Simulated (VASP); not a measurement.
Input:

```
TaS2
1.0
    3.35444     0.00000     0.00000
   -1.67722     2.90503     0.00000
    0.00000     0.00000     6.11617
Ta S
1 2
Direct
  0.00000   0.00000   0.00000
  0.66667   0.33333   0.75428
  0.33333   0.66667   0.24572
```

Computed with PBE GGA, VASP's PBE PAW potentials (set 64) (plane waves; VASP 6.6.1). Settings: 300 eV cut-off, 9×9×5 Γ-centred mesh, Fermi-Dirac smearing of 0.14 eV, potentials Ta_pv S.

At this cut-off the stress carries a Pulay error, which pulls relaxed volumes low.

Question: Give the stress tensor in GPa (positive for a compressed cell).

Answer: 
```
3.78  0.00  0.00
0.00  3.78  0.00
0.00  0.00  5.48
```
The pressure is its mean diagonal, 4.35 GPa.

The structure comes from a computed database's TaS2 entry; how it stands against other phases isn't given here. The cell was not relaxed at this level. The electron count is odd and the run is not spin-polarised, which forces a metal.
